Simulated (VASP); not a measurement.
# MgNi3C: magnetic orders, part 2 of 5

Is MgNi3C a ferromagnet or an antiferromagnet at this level? The start is a cell from a database of measured crystal structures.

VASP 6.6.1, plane waves and PAW; the level of theory is named at each step.

Still holding for the runs below: The k-mesh is coarse for a metal. A U on the itinerant d states of such a compound is hard to justify; it moves the bands at the Fermi level.

So far: The structure; Magnetic order, start order fm, signs ++++++.

### 2. Magnetic order, start order fm, signs ++++++ (continued)

Level of this step: PBEsol, DFT+U (Ni d 2 eV), spin-polarised, from parallel moments; plane waves and PAW (Ni, Mg, C) (VASP).

Spin density in the bc plane at fractional x = 0.500, with atoms of Ni and C within 0.2 Å of it.

Ten even steps from '_' (-1.54 × 1e-2 e/Å³) to '@' (0.27 × 1e-2 e/Å³), each cell a mean:
```
%%%%%%%%##@@##%%%%%%%%%%%%%%##%%%%##%%%%%%
%%%%%%%%%%%%%%%%%%%%%%%%%%%%%%%%%%%%%%%%%%
%%%%%%%%%%%%%%%%%%%%%%%%%%%%%%%%%%%%%%%%%%
++**%%%%%%%%%%%%%%**++++##%%%%%%%%%%%%##++
__==%%%%##%%##%%%%==__..##%%########%%##::
::++%%%%%%%%%%%%%%++::--##%%%%%%%%%%%%##--
####%%%%%%%%%%%%%%######%%%%%%%%%%%%%%%%##
%%%%%%%%%%%%%%%%%%%%%%%%%%%%%%%%%%%%%%%%%%
%%%%%%%%##%%##%%%%%%%%%%%%%%##%%%%##%%%%%%
%%%%%%%%##@@##%%%%%%%%%%%%%%##@@@@##%%%%%%
```
Columns run along b (7.6 Å), rows up along c (3.8 Å). Atoms in or near the plane, at fractional coordinates: Ni at (0.25, 0.00), Ni at (0.75, 0.00), Ni at (0.00, 0.50), Ni at (0.50, 0.50), C at (0.25, 0.50), C at (0.75, 0.50).

Valence density in the bc plane at fractional x = 0.500, with atoms of Ni and C within 0.2 Å of it. It is the smooth field of the valence electrons, not physical close to the nuclei.

Ten even steps from '_' (0 e/Å³) to '@' (12 e/Å³), each cell a mean:
```
________==##==______________::****::______
__________..__________________....________
__________________________________________
==..______..______..----______....______::
@@==____......____==@@##..____....____..##
##--____......____--##++..____....____..++
..__________________....________________..
__________________________________________
________::--::______________..----..______
______..++@@**..____________--%%%%--______
```
Columns run along b (7.6 Å), rows up along c (3.8 Å). Atoms in or near the plane, at fractional coordinates: Ni at (0.25, 0.00), Ni at (0.75, 0.00), Ni at (0.00, 0.50), Ni at (0.50, 0.50), C at (0.25, 0.50), C at (0.75, 0.50).

The largest moment at the end is 0.01 μB, and the moments of the cell sum to -0.01 μB.

### 3. Magnetic order, start order AFM 1, signs +++---

This step: PBEsol, DFT+U (Ni d 2 eV), spin-polarised, from moments of both signs; plane waves and PAW (Ni, Mg, C) (VASP 6.6.1).

Input file INCAR:

```
SYSTEM = MgNi3C
PREC = Accurate
ENCUT = 480
EDIFF = 1E-06
NELM = 150
ISMEAR = 0
SIGMA = 0.05
LREAL = .FALSE.
ALGO = Normal
GGA = PS
NBANDS = 56
ISPIN = 2
MAGMOM = 1 1 1 -1 -1 -1 0 0 0 0
LDAU = .TRUE.
LDAUTYPE = 2
LDAUL = 2 -1 -1
LDAUU = 2 0 0
LDAUJ = 0 0 0
LDAUPRINT = 1
LASPH = .TRUE.
LMAXMIX = 4
LORBIT = 11
LWAVE = .FALSE.
LCHARG = .TRUE.
KPAR = 2
AMIX = 0.2
BMIX = 1E-04
AMIX_MAG = 0.8
BMIX_MAG = 1E-04
```

Input file POSCAR:

```
MgNi3C
1.0
    3.8089000000      0.0000000000      0.0000000000
    0.0000000000      7.6178000000      0.0000000000
    0.0000000000      0.0000000000      3.8089000000
Ni Mg C
6 2 2
Direct
    0.5000000000      0.2500000000      0.0000000000
    0.5000000000      0.7500000000      0.0000000000
    0.5000000000      0.0000000000      0.5000000000
    0.5000000000      0.5000000000      0.5000000000
    0.0000000000      0.2500000000      0.5000000000
    0.0000000000      0.7500000000      0.5000000000
    0.0000000000      0.0000000000      0.0000000000
    0.0000000000      0.5000000000      0.0000000000
    0.5000000000      0.2500000000      0.5000000000
    0.5000000000      0.7500000000      0.5000000000
```

Input file KPOINTS:

```
Automatic mesh
0
Gamma
5 3 5
0 0 0
```

Potentials, in the order of the species: Ni, Mg and C (PBE family, release 64).

Command:

```console
mpirun -np 2 vasp_std
```

The program printed:

```text
[banner, memory and clock lines left out]
running    2 mpi-ranks, on    1 nodes
 distrk:  each k-point on    1 cores,    2 groups
 distr:  one band on    1 cores,    1 groups

 POSCAR found type information on POSCAR NiMgC
 POSCAR found :  3 types and      10 ions
 [... a notice as in an earlier step ...]

 LDA part: xc-table for (Slater+PW92), standard interpolation
 POSCAR, INCAR and KPOINTS ok, starting setup
 FFT: planning ... GRIDC
 FFT: planning ... GRID_SOFT
 FFT: planning ... GRID
 WAVECAR not read
 entering main loop
       N       E                     dE             d eps       ncg     rms          rms(c)
DAV:   1     0.545042647024E+03    0.54504E+03   -0.28932E+04  2728   0.154E+03
DAV:   2     0.607425941044E+01   -0.53897E+03   -0.49998E+03  2688   0.343E+02
DAV:   3    -0.602934368783E+02   -0.66368E+02   -0.62054E+02  3024   0.138E+02
DAV:   4    -0.632737955137E+02   -0.29804E+01   -0.29492E+01  2984   0.291E+01
DAV:   5    -0.633321138852E+02   -0.58318E-01   -0.58304E-01  2992   0.380E+00    0.337E+01
DAV:   6    -0.539246746429E+02    0.94074E+01   -0.23045E+01  3360   0.607E+01    0.147E+01
DAV:   7    -0.539706414286E+02   -0.45967E-01   -0.41900E+00  3376   0.220E+01    0.112E+01
DAV:   8    -0.541945308474E+02   -0.22389E+00   -0.26404E+00  3200   0.285E+01    0.107E+01
DAV:   9    -0.537792476109E+02    0.41528E+00   -0.82107E-01  3328   0.208E+01    0.444E+00
DAV:  10    -0.537414902782E+02    0.37757E-01   -0.30021E-01  3808   0.421E+00    0.126E+00
DAV:  11    -0.537431295417E+02   -0.16393E-02   -0.46754E-02  3568   0.150E+00    0.476E-01
DAV:  12    -0.537444544265E+02   -0.13249E-02   -0.68608E-03  3104   0.703E-01    0.241E-01
DAV:  13    -0.537444737992E+02   -0.19373E-04   -0.11911E-03  3112   0.325E-01    0.156E-01
DAV:  14    -0.537446206967E+02   -0.14690E-03   -0.62724E-04  3168   0.321E-01    0.861E-02
DAV:  15    -0.537446770062E+02   -0.56310E-04   -0.19802E-04  3360   0.197E-01    0.477E-02
DAV:  16    -0.537447117819E+02   -0.34776E-04   -0.83134E-05  4184   0.108E-01    0.332E-02
DAV:  17    -0.537447555545E+02   -0.43773E-04   -0.10466E-04  4584   0.103E-01    0.344E-02
DAV:  18    -0.537447960564E+02   -0.40502E-04   -0.11035E-04  4480   0.115E-01    0.324E-02
DAV:  19    -0.537448177557E+02   -0.21699E-04   -0.39940E-05  4024   0.530E-02    0.326E-02
DAV:  20    -0.537448324367E+02   -0.14681E-04   -0.14491E-05  2656   0.382E-02    0.321E-02
DAV:  21    -0.537449691948E+02   -0.13676E-03   -0.22283E-03  3768   0.544E-01    0.268E-02
DAV:  22    -0.537450560722E+02   -0.86877E-04   -0.61082E-04  4064   0.199E-01    0.273E-02
DAV:  23    -0.537450840073E+02   -0.27935E-04   -0.81708E-05  3992   0.684E-02    0.261E-02
DAV:  24    -0.537450887978E+02   -0.47905E-05   -0.11522E-05  2640   0.213E-02    0.246E-02
DAV:  25    -0.537451161828E+02   -0.27385E-04   -0.10204E-04  3456   0.114E-01    0.224E-02
DAV:  26    -0.537451749525E+02   -0.58770E-04   -0.18942E-03  3992   0.488E-01    0.268E-02
DAV:  27    -0.537452084465E+02   -0.33494E-04   -0.17739E-04  2808   0.771E-02    0.206E-02
DAV:  28    -0.537451633170E+02    0.45129E-04   -0.61969E-03  3616   0.892E-01    0.386E-02
DAV:  29    -0.537452680192E+02   -0.10470E-03   -0.46369E-04  2808   0.105E-01    0.267E-02
DAV:  30    -0.537452195365E+02    0.48483E-04   -0.20130E-03  3624   0.513E-01    0.193E-02
DAV:  31    -0.537452441885E+02   -0.24652E-04   -0.21893E-04  3936   0.792E-02    0.104E-02
DAV:  32    -0.537452519656E+02   -0.77771E-05   -0.42654E-05  3112   0.772E-02    0.105E-02
DAV:  33    -0.537452491341E+02    0.28315E-05   -0.10239E-05  2240   0.410E-02    0.121E-02
DAV:  34    -0.537452306527E+02    0.18481E-04   -0.18579E-04  3792   0.154E-01    0.155E-02
DAV:  35    -0.537452285413E+02    0.21114E-05   -0.34556E-05  3984   0.432E-02    0.136E-02
DAV:  36    -0.537452233017E+02    0.52397E-05   -0.14100E-05  1936   0.388E-02    0.147E-02
DAV:  37    -0.537452251271E+02   -0.18254E-05   -0.45180E-06  2272   0.206E-02    0.140E-02
DAV:  38    -0.537452270894E+02   -0.19624E-05   -0.19854E-06  1392   0.157E-02    0.131E-02
DAV:  39    -0.537452275799E+02   -0.49043E-06   -0.29587E-07  1392   0.385E-03
   1 F= -.53745228E+02 E0= -.53738653E+02  d E =-.131485E-01  mag=     0.0000
```

The job ended after 3.3 min (2 MPI ranks of AMD EPYC 7R43, shared host; peak memory 0.53 GiB; 6.5 min of CPU time).

From OUTCAR (step 3):

```text
The static configuration has the point symmetry D_4h.

 Found     12 irreducible k-points:

   NELECT =      72.0000    total number of electrons

atom =   1  type =  1  l = 2

 onsite density matrix

spin component  1

  0.9024  0.0000 -0.0000 -0.0000  0.0000
  0.0000  0.8407 -0.0000 -0.0000 -0.0000
 -0.0000 -0.0000  0.8179  0.0000  0.0001
 -0.0000 -0.0000  0.0000  0.8470 -0.0000
  0.0000 -0.0000  0.0001 -0.0000  0.8939

spin component  2

  0.9010  0.0000 -0.0000 -0.0000  0.0000
  0.0000  0.8254 -0.0000 -0.0000 -0.0000
 -0.0000 -0.0000  0.8170  0.0000 -0.0003
 -0.0000 -0.0000  0.0000  0.8407 -0.0000
  0.0000 -0.0000 -0.0003 -0.0000  0.8939

 occupancies and eigenvectors

  o =  0.8170  v =  0.0000  0.0000  0.0000  0.0000  0.0000  0.0000 -0.0000 -1.0000 -0.0000 -0.0033      0.0000  0.0000  0.0000  0.0000  0.0000  0.0000  0.0000  0.0000  0.0000  0.0000
  o =  0.8179  v =  0.0000 -0.0000 -1.0000 -0.0000  0.0010  0.0000  0.0000  0.0000  0.0000  0.0000      0.0000  0.0000  0.0000  0.0000  0.0000  0.0000  0.0000  0.0000  0.0000  0.0000
  o =  0.8254  v =  0.0000  0.0000  0.0000  0.0000  0.0000  0.0000 -1.0000  0.0000 -0.0000  0.0000      0.0000  0.0000  0.0000  0.0000  0.0000  0.0000  0.0000  0.0000  0.0000  0.0000
  o =  0.8407  v =  0.0000  0.0000  0.0000  0.0000  0.0000  0.0000 -0.0000 -0.0000  1.0000  0.0000      0.0000  0.0000  0.0000  0.0000  0.0000  0.0000  0.0000  0.0000  0.0000  0.0000
  o =  0.8407  v =  0.0000 -1.0000  0.0000 -0.0000  0.0000  0.0000  0.0000  0.0000  0.0000  0.0000      0.0000  0.0000  0.0000  0.0000  0.0000  0.0000  0.0000  0.0000  0.0000  0.0000
  o =  0.8470  v =  0.0000  0.0000  0.0000 -1.0000  0.0000  0.0000  0.0000  0.0000  0.0000  0.0000      0.0000  0.0000  0.0000  0.0000  0.0000  0.0000  0.0000  0.0000  0.0000  0.0000
  o =  0.8939  v =  0.0000  0.0000  0.0010  0.0000  1.0000  0.0000  0.0000  0.0000  0.0000  0.0000      0.0000  0.0000  0.0000  0.0000  0.0000  0.0000  0.0000  0.0000  0.0000  0.0000
  o =  0.8939  v =  0.0000  0.0000  0.0000  0.0000  0.0000  0.0000  0.0000 -0.0033 -0.0000  1.0000      0.0000  0.0000  0.0000  0.0000  0.0000  0.0000  0.0000  0.0000  0.0000  0.0000
  o =  0.9010  v =  0.0000  0.0000  0.0000  0.0000  0.0000  1.0000  0.0000  0.0000  0.0000  0.0000      0.0000  0.0000  0.0000  0.0000  0.0000  0.0000  0.0000  0.0000  0.0000  0.0000
  o =  0.9024  v =  1.0000  0.0000  0.0000  0.0000  0.0000  0.0000  0.0000  0.0000  0.0000  0.0000      0.0000  0.0000  0.0000  0.0000  0.0000  0.0000  0.0000  0.0000  0.0000  0.0000

atom =   2  type =  1  l = 2

 onsite density matrix

spin component  1

  0.9024 -0.0000 -0.0000 -0.0000  0.0000
 -0.0000  0.8407 -0.0000 -0.0000 -0.0000
 -0.0000 -0.0000  0.8179  0.0000  0.0001
 -0.0000 -0.0000  0.0000  0.8470 -0.0000
  0.0000 -0.0000  0.0001 -0.0000  0.8939

spin component  2

  0.9010 -0.0000 -0.0000 -0.0000  0.0000
 -0.0000  0.8254 -0.0000 -0.0000 -0.0000
 -0.0000 -0.0000  0.8170  0.0000 -0.0003
 -0.0000 -0.0000  0.0000  0.8407 -0.0000
  0.0000 -0.0000 -0.0003 -0.0000  0.8939

 occupancies and eigenvectors

  o =  0.8170  v =  0.0000  0.0000  0.0000  0.0000  0.0000  0.0000 -0.0000 -1.0000  0.0000 -0.0033      0.0000  0.0000  0.0000  0.0000  0.0000  0.0000  0.0000  0.0000  0.0000  0.0000
  o =  0.8179  v =  0.0000 -0.0000 -1.0000  0.0000  0.0010  0.0000  0.0000  0.0000  0.0000  0.0000      0.0000  0.0000  0.0000  0.0000  0.0000  0.0000  0.0000  0.0000  0.0000  0.0000
  o =  0.8254  v =  0.0000  0.0000  0.0000  0.0000  0.0000  0.0000 -1.0000  0.0000  0.0000 -0.0000      0.0000  0.0000  0.0000  0.0000  0.0000  0.0000  0.0000  0.0000  0.0000  0.0000
  o =  0.8407  v =  0.0000  0.0000  0.0000  0.0000  0.0000  0.0000 -0.0000 -0.0000 -1.0000  0.0000      0.0000  0.0000  0.0000  0.0000  0.0000  0.0000  0.0000  0.0000  0.0000  0.0000
  o =  0.8407  v =  0.0000 -1.0000  0.0000 -0.0000 -0.0000  0.0000  0.0000  0.0000  0.0000  0.0000      0.0000  0.0000  0.0000  0.0000  0.0000  0.0000  0.0000  0.0000  0.0000  0.0000
  o =  0.8470  v =  0.0000  0.0000 -0.0000 -1.0000  0.0000  0.0000  0.0000  0.0000  0.0000  0.0000      0.0000  0.0000  0.0000  0.0000  0.0000  0.0000  0.0000  0.0000  0.0000  0.0000
  o =  0.8939  v =  0.0000 -0.0000  0.0010  0.0000  1.0000  0.0000  0.0000  0.0000  0.0000  0.0000      0.0000  0.0000  0.0000  0.0000  0.0000  0.0000  0.0000  0.0000  0.0000  0.0000
  o =  0.8939  v =  0.0000  0.0000  0.0000  0.0000  0.0000  0.0000  0.0000  0.0033 -0.0000 -1.0000      0.0000  0.0000  0.0000  0.0000  0.0000  0.0000  0.0000  0.0000  0.0000  0.0000
  o =  0.9010  v =  0.0000  0.0000  0.0000  0.0000  0.0000  1.0000  0.0000  0.0000  0.0000  0.0000      0.0000  0.0000  0.0000  0.0000  0.0000  0.0000  0.0000  0.0000  0.0000  0.0000
  o =  0.9024  v =  1.0000  0.0000  0.0000  0.0000  0.0000  0.0000  0.0000  0.0000  0.0000  0.0000      0.0000  0.0000  0.0000  0.0000  0.0000  0.0000  0.0000  0.0000  0.0000  0.0000

atom =   3  type =  1  l = 2

 onsite density matrix

spin component  1

  0.8413  0.0000  0.0000  0.0000  0.0000
  0.0000  0.8478  0.0000  0.0000  0.0000
  0.0000  0.0000  0.8705  0.0000 -0.0317
  0.0000  0.0000  0.0000  0.9009 -0.0000
  0.0000  0.0000 -0.0317 -0.0000  0.8328

spin component  2

  0.8478  0.0000  0.0000  0.0000  0.0000
  0.0000  0.8413  0.0000  0.0000  0.0000
  0.0000  0.0000  0.8697  0.0000 -0.0322
  0.0000  0.0000  0.0000  0.9009 -0.0000
[...]
spin component  1

  0.8254  0.0000  0.0000 -0.0000 -0.0000
  0.0000  0.9010  0.0000  0.0000 -0.0000
  0.0000  0.0000  0.8749 -0.0000  0.0332
 -0.0000  0.0000 -0.0000  0.8407  0.0000
 -0.0000 -0.0000  0.0332  0.0000  0.8360

spin component  2

  0.8407  0.0000  0.0000 -0.0000 -0.0000
  0.0000  0.9024  0.0000  0.0000 -0.0000
  0.0000  0.0000  0.8749 -0.0000  0.0329
 -0.0000  0.0000 -0.0000  0.8470  0.0000
 -0.0000 -0.0000  0.0329  0.0000  0.8370

 occupancies and eigenvectors

  o =  0.8170  v =  0.0000  0.0000  0.4971 -0.0000 -0.8677  0.0000  0.0000  0.0000  0.0000  0.0000      0.0000  0.0000  0.0000  0.0000  0.0000  0.0000  0.0000  0.0000  0.0000  0.0000
  o =  0.8179  v =  0.0000  0.0000  0.0000  0.0000  0.0000  0.0000  0.0000  0.5008 -0.0000 -0.8655      0.0000  0.0000  0.0000  0.0000  0.0000  0.0000  0.0000  0.0000  0.0000  0.0000
  o =  0.8254  v =  1.0000  0.0000  0.0000  0.0000  0.0000  0.0000  0.0000  0.0000  0.0000  0.0000      0.0000  0.0000  0.0000  0.0000  0.0000  0.0000  0.0000  0.0000  0.0000  0.0000
  o =  0.8407  v =  0.0000 -0.0000  0.0000  1.0000 -0.0000  0.0000  0.0000  0.0000  0.0000  0.0000      0.0000  0.0000  0.0000  0.0000  0.0000  0.0000  0.0000  0.0000  0.0000  0.0000
  o =  0.8407  v =  0.0000  0.0000  0.0000  0.0000  0.0000  1.0000  0.0000  0.0000  0.0000  0.0000      0.0000  0.0000  0.0000  0.0000  0.0000  0.0000  0.0000  0.0000  0.0000  0.0000
  o =  0.8470  v =  0.0000  0.0000  0.0000  0.0000  0.0000  0.0000 -0.0000  0.0000  1.0000 -0.0000      0.0000  0.0000  0.0000  0.0000  0.0000  0.0000  0.0000  0.0000  0.0000  0.0000
  o =  0.8939  v =  0.0000  0.0000  0.0000  0.0000  0.0000  0.0000  0.0000 -0.8655  0.0000 -0.5008      0.0000  0.0000  0.0000  0.0000  0.0000  0.0000  0.0000  0.0000  0.0000  0.0000
  o =  0.8939  v =  0.0000 -0.0000 -0.8677 -0.0000 -0.4971  0.0000  0.0000  0.0000  0.0000  0.0000      0.0000  0.0000  0.0000  0.0000  0.0000  0.0000  0.0000  0.0000  0.0000  0.0000
  o =  0.9010  v =  0.0000  1.0000 -0.0000  0.0000 -0.0000  0.0000  0.0000  0.0000  0.0000  0.0000      0.0000  0.0000  0.0000  0.0000  0.0000  0.0000  0.0000  0.0000  0.0000  0.0000
  o =  0.9024  v =  0.0000  0.0000  0.0000  0.0000  0.0000  0.0000  1.0000  0.0000  0.0000  0.0000      0.0000  0.0000  0.0000  0.0000  0.0000  0.0000  0.0000  0.0000  0.0000  0.0000

 E-fermi :   7.2904

 spin component 1
 k-point     1 :       0.0000    0.0000    0.0000
  band No.  band energies     occupation
    ...
     32       6.4787      1.00000
     33       6.5066      1.00000
     34       6.5074      1.00000
     35       6.5295      1.00000
     36       6.6846      1.00000
     37       7.5144      0.00000
     38       7.5292      0.00000
     39      10.5861      0.00000
     40      10.7669      0.00000
     41      11.5146      0.00000
    ...

 k-point     2 :       0.2000    0.0000    0.0000
  band No.  band energies     occupation
    ...
     32       6.2224      1.00000
     33       6.4789      1.00000
     34       6.5532      1.00000
     35       6.8298      1.00000
     36       6.8438      1.00000
     37       7.3630      0.02005
     38       7.9451      0.00000
     39       9.8871      0.00000
     40      10.8274      0.00000
     41      11.4759      0.00000
    ...

 k-point     3 :       0.4000    0.0000    0.0000
  band No.  band energies     occupation
    ...
     31       6.1043      1.00000
     32       6.2372      1.00000
     33       6.4794      1.00000
     34       6.5061      1.00000
     35       7.1975      0.99573
     36       7.4224      0.00010
     37       7.4270      0.00006
     38       7.7759      0.00000
     39       8.5499      0.00000
     40      10.7906      0.00000
    ...

 k-point     4 :       0.0000    0.3333    0.0000
  band No.  band energies     occupation
    ...
     34       6.5928      1.00000
     35       6.7118      1.00000
     36       6.7500      1.00000
     37       7.2329      0.94825
     38       7.2536      0.85128
     39      10.7826      0.00000
     40      10.8423      0.00000
     41      11.4401      0.00000
     42      11.6357      0.00000
     43      12.5942      0.00000
    ...

  Total       -5.8915331     -6.0241994     -5.8915331      0.0000000      0.0000000     -0.0000000
  in kB      -85.4102906    -87.3335698    -85.4102906      0.0000000      0.0000000     -0.0000000
  external PRESSURE =     -86.0513837 kB  Pullay stress =       0.0000000 kB

 POSITION                                       TOTAL-FORCE (eV/Angst)
 -----------------------------------------------------------------------------------
      1.90445      1.90445      0.00000         0.000000      0.000003      0.000000
      1.90445      5.71335      0.00000         0.000000     -0.000003      0.000000
      1.90445      0.00000      1.90445         0.000000      0.000000      0.000000
      1.90445      3.80890      1.90445         0.000000      0.000000      0.000000
      0.00000      1.90445      1.90445         0.000000     -0.000003      0.000000
      0.00000      5.71335      1.90445         0.000000      0.000003      0.000000
      0.00000      0.00000      0.00000         0.000000      0.000000      0.000000
      0.00000      3.80890      0.00000         0.000000      0.000000      0.000000
      1.90445      1.90445      1.90445         0.000000     -0.000000      0.000000
      1.90445      5.71335      1.90445         0.000000      0.000000      0.000000
 -----------------------------------------------------------------------------------
    total drift:                                0.000000      0.000000      0.000000

  FREE ENERGIE OF THE ION-ELECTRON SYSTEM (eV)
  ---------------------------------------------------
  free  energy   TOTEN  =       -53.7452275799 eV

  energy  without entropy=      -53.7320790883  energy(sigma->0) =      -53.73865333

 magnetization (x)
# of ion       s       p       d       tot
------------------------------------------
    1        0.000  -0.001   0.023   0.023
    2        0.000  -0.001   0.023   0.023
    3       -0.000  -0.000  -0.000  -0.000
    4        0.000   0.000   0.000   0.000
    5       -0.000   0.001  -0.023  -0.023
    6       -0.000   0.001  -0.023  -0.023
    7        0.000  -0.000   0.000  -0.000
    8       -0.000   0.000  -0.000   0.000
    9        0.000   0.000   0.000   0.000
   10        0.000   0.000   0.000   0.000
--------------------------------------------------
tot          0.000   0.000   0.000   0.000

[... 9 parts as in an earlier step ...]

[... 8 further parts left out ...]
```

This step gave:

```
electronic cycles   : 39
free energy (TOTEN) : -53.7452 eV
Fermi energy        : 7.290 eV
```

Spin density in the bc plane at fractional x = 0.500, with atoms of Ni and C within 0.2 Å of it.

Ten even steps from '_' (-0.08 × 1e-2 e/Å³) to '@' (4.24 × 1e-2 e/Å³), each cell a mean:
```
______..++##++______________::####--______
________......________________....________
__________________________________________
....______________......________________..
__________________________________________
....______________......________________..
__________________________________________
__________________________________________
________--==--______________::====::______
________++@@**______________::%%%%::______
```
Columns run along b (7.6 Å), rows up along c (3.8 Å). Atoms in or near the plane, at fractional coordinates: Ni at (0.25, 0.00), Ni at (0.75, 0.00), Ni at (0.00, 0.50), Ni at (0.50, 0.50), C at (0.25, 0.50), C at (0.75, 0.50).

(Part 2 of 5 ends here.)

[Lines on the potential files, build, host, timing and source positions are cut from VASP's logs without a mark.]

[Logs are printed without paths, hosts, clocks, repeated set-up lines and the standing remarks that a program may print on its own settings, such as how far it seeks lower states.]

[Hosts, paths, dates, database ids (printed as entryN), source tags and the programs' standing remarks are cut or masked in the printed files.]

[In band tables of VASP the shares of atoms and orbitals are scaled to a sum of 1 inside the atoms' spheres.]

[Runs that stopped without an error message from VASP are left out.]
